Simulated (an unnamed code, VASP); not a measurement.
# Cross-check of TeMoS (1T MoSTe monolayer) between VASP and the unnamed code, part 2 of 2

Wanted: the spread between two codes on one cell, functional and k mesh. Of the first pair: The structure shown is the end of the unnamed-code relaxation below.

VASP 6.6.1 and the unnamed code.

So far. Step 4 (Differences): The largest component of a force difference here is 13 meV/Å. A gap on the mesh is an upper bound, since the band edges may lie between its points. Where the cell holds vacuum, a pressure given here is an average over it and none of the material.

### 6. VASP: single point, PBE, start cell, pair 2

Level of this step: PBE, no spin polarisation; plane waves and PAW (Mo_sv, S, Te) (VASP).

The same cell, functional, mesh and smearing now go to VASP, with its own data sets.

Input file INCAR:

```
SYSTEM = TeMoS
PREC = Accurate
ENCUT = 400
EDIFF = 1E-06
NELM = 120
ISMEAR = -1
SIGMA = 0.05
LREAL = .FALSE.
ALGO = Normal
GGA = PE
NBANDS = 19
LASPH = .TRUE.
LORBIT = 11
LWAVE = .FALSE.
LCHARG = .FALSE.
ISIF = 2
GGA_COMPAT = .FALSE.
EFERMI = MIDGAP
```

Input file POSCAR:

```
TeMoS
1.0
    3.7798600000      0.0000000000      0.0000000000
   -1.8899300000      3.2734550000      0.0000000000
    0.0000000000      0.0000000000     16.1500000000
Mo S Te
1 1 1
Direct
    0.0000000000      0.0000000000      0.5114525697
    0.3333332824      0.6666665648      0.5917096594
    0.6666667176      0.3333334352      0.3968377709
```

Input file KPOINTS:

```
Automatic mesh
0
Gamma
5 5 1
0 0 0
```

The projector-augmented-wave data sets are Mo_sv, S and Te (PBE family, release 64).

On the command line:

```sh
> mpirun -np 1 vasp_std
```

Numbers of over 12 decimals in the logs are rounded to 6 here.

What it wrote:

```text
[... set-up lines as in an earlier step ...]
 entering main loop
       N       E                     dE             d eps       ncg     rms          rms(c)
DAV:   1     0.990620414677E+02    0.99062E+02   -0.12028E+04   270   0.878E+02
DAV:   2    -0.115361074831E+02   -0.11060E+03   -0.10853E+03   246   0.187E+02
DAV:   3    -0.199146849057E+02   -0.83786E+01   -0.82364E+01   268   0.430E+01
DAV:   4    -0.201099684857E+02   -0.19528E+00   -0.19480E+00   281   0.653E+00
[...]
DAV:  20    -0.185293549624E+02   -0.15869E-04   -0.40012E-07   176   0.210E-03    0.164E-03
DAV:  21    -0.185293589211E+02   -0.39588E-05   -0.10318E-07   184   0.105E-03    0.567E-04
DAV:  22    -0.185293596443E+02   -0.72318E-06   -0.16325E-08   134   0.465E-04
   1 F= -.18529360E+02 E0= -.18523447E+02  d E =-.118259E-01
```

Hardware: 1 MPI rank of Intel Xeon Platinum 8559C (Emerald Rapids), shared host.

From OUTCAR (step 6):

```text
  Total       -6.5355628     -6.5355637     -2.4802009     -0.0000000      0.0000000     -0.0000000
  in kB      -52.4009259    -52.4009329    -19.8857886     -0.0000000      0.0000000     -0.0000000
  external PRESSURE =     -41.5625492 kB  Pullay stress =       0.0000000 kB

 POSITION                                       TOTAL-FORCE (eV/Angst)
 -----------------------------------------------------------------------------------
      0.00000      0.00000      8.25996        -0.000000     -0.000000      0.498643
     -0.00000      2.18230      9.55611         0.000000     -0.000000     -1.045659
      1.88993      1.09115      6.40893        -0.000000      0.000000      0.547016
 -----------------------------------------------------------------------------------
    total drift:                               -0.000000      0.000068     -0.000168

  FREE ENERGIE OF THE ION-ELECTRON SYSTEM (eV)
  ---------------------------------------------------
  free  energy   TOTEN  =       -18.5293596443 eV

  energy  without entropy=      -18.5175337840  energy(sigma->0) =      -18.52344671

[... 3 further parts left out ...]
[key lines of the parts left out:]
E-fermi :  -0.7260
```

### 7. Side by side

What differs besides the data sets and the points named for the pairs above, as far as they apply: the data sets hold 36 valence electrons in the unnamed code (on its default PAW (the set named soft_2) files) and 26 in VASP; the cutoff is 420 eV in the unnamed code and 400 eV in VASP. Total energies have different zeros and are not compared.

Forces (eV/Å; atoms numbered as in POSCAR):

| atom | unnamed code x, y, z | VASP x, y, z |
| --- | --- | --- |
| Mo1 | 0.000, 0.000, 0.500 | 0.000, 0.000, 0.499 |
| S2 | 0.000, 0.000, -1.055 | 0.000, 0.000, -1.046 |
| Te3 | 0.000, 0.000, 0.555 | 0.000, 0.000, 0.547 |

The forces differ by 4.1 meV/Å r.m.s., which is 1.0 % of the r.m.s. force of 0.427 eV/Å (both taken over all components). Where the cell holds vacuum, a pressure given here is an average over it and none of the material.

### 8. The unnamed code: relaxation, PBE

This run makes the geometry at which the two programs are then compared.

The structure compared here is the end of the unnamed-code relaxation.

This is the run of step 5 again, met here at its other cell.

### 9. VASP: single point, PBE, cell relaxed in part, pair 3

The same cell, functional, mesh and smearing now go to VASP, with its own data sets.

INCAR, as its differences from that of step 6:

```diff
@@ -2,3 +2,3 @@
 PREC = Accurate
-ENCUT = 400
+ENCUT = 500
 EDIFF = 1E-06
```

Input file POSCAR:

```
TeMoS
1.0
    3.3258304737      0.0000000000      0.0000000000
   -1.6629152368      2.8802536789      0.0000000000
    0.0000000000      0.0000000000     16.1500000000
Mo S Te
1 1 1
Direct
    0.0000000000      0.0000000000      0.5115182882
    0.3333333333      0.6666666667      0.6016500960
    0.6666666667      0.3333333333      0.3868316258
```

KPOINTS is that of step 6.

On the command line:

```sh
> mpirun -np 1 vasp_std
```

What it wrote:

```text
[... set-up lines as in an earlier step ...]
 entering main loop
       N       E                     dE             d eps       ncg     rms          rms(c)
DAV:   1     0.164001535798E+03    0.16400E+03   -0.13265E+04   238   0.108E+03
DAV:   2    -0.106647785300E+02   -0.17467E+03   -0.17226E+03   256   0.251E+02
DAV:   3    -0.202683318898E+02   -0.96036E+01   -0.95441E+01   241   0.541E+01
DAV:   4    -0.204658195723E+02   -0.19749E+00   -0.19725E+00   289   0.794E+00
[...]
DAV:  20    -0.193147683932E+02   -0.41295E-05   -0.13972E-07   182   0.148E-03    0.212E-03
DAV:  21    -0.193147702102E+02   -0.18170E-05   -0.72898E-08   143   0.963E-04    0.401E-04
DAV:  22    -0.193147708380E+02   -0.62783E-06   -0.34866E-08   149   0.714E-04
   1 F= -.19314771E+02 E0= -.19314655E+02  d E =-.232060E-03
```

OUTCAR, selected parts (step 9):

```text
  Total       -0.0051240     -0.0051240      0.0440291     -0.0000000     -0.0000000      0.0000000
  in kB       -0.0530655     -0.0530655      0.4559814     -0.0000000     -0.0000000      0.0000000
  external PRESSURE =       0.1166168 kB  Pullay stress =       0.0000000 kB

 POSITION                                       TOTAL-FORCE (eV/Angst)
 -----------------------------------------------------------------------------------
      0.00000      0.00000      8.26102        -0.000000      0.000000      0.031442
     -0.00000      1.92017      9.71665         0.000000     -0.000000      0.000190
      1.66292      0.96008      6.24733        -0.000000      0.000000     -0.031632
 -----------------------------------------------------------------------------------
    total drift:                                0.000000      0.000000      0.000485

  FREE ENERGIE OF THE ION-ELECTRON SYSTEM (eV)
  ---------------------------------------------------
  free  energy   TOTEN  =       -19.3147708380 eV

  energy  without entropy=      -19.3145387776  energy(sigma->0) =      -19.31465481

[... 1 part as in an earlier step ...]

[... 2 further parts left out ...]
[key lines of the parts left out:]
E-fermi :   0.6424
```

### 10. Side by side

What differs besides the data sets and the points named for the pairs above, as far as they apply: the data sets hold 36 valence electrons in the unnamed code (on its default PAW (the set named soft_2) files) and 26 in VASP. Total energies have different zeros and are not compared.

Both answers:

| quantity | unnamed code | VASP | difference |
| --- | --- | --- | --- |
| pressure (GPa) | 0.03 | 0.01 | +0.02 |
| gap on the k mesh (eV) | 0.752 | 0.754 | -0.002 |

The largest component of a force difference here is 12 meV/Å. A gap on the mesh is an upper bound, since the band edges may lie between its points. Where the cell holds vacuum, a pressure given here is an average over it and none of the material.

### 11. Results

```json
{
 "difference in gap on the k mesh (single point, PBE, cell relaxed in part, pair 1)": "-6.4e-4 eV",
 "r.m.s. force difference (single point, PBE, start cell, pair 2)": "0.97 % of the r.m.s. force",
 "difference in gap on the k mesh (single point, PBE, cell relaxed in part, pair 3)": "-0.0017 eV"
}
```

What this shows: The r.m.s. force difference is 0.97 % of the r.m.s. force (single point, PBE, start cell, pair 2), within the 3 % picked in this series as the mark of a large difference. The data sets hold unlike numbers of valence electrons (36 in the unnamed code and 26 in VASP), so part of the differences may come from the potentials. 1 further pair of this series is not shown here. How closely two codes agree says nothing of how well the functional describes the real material.

[Lines on the potential files, build, host, timing and source positions are cut from VASP's logs without a mark.]

[Logs are printed without paths, hosts, clocks, repeated set-up lines and the standing remarks that a program may print on its own settings, such as how far it seeks lower states.]

[Hosts, paths, dates, database ids (printed as entryN), source tags and the programs' standing remarks are cut or masked in the printed files.]

[VASP runs that did not converge can be left out without a line of their own.]
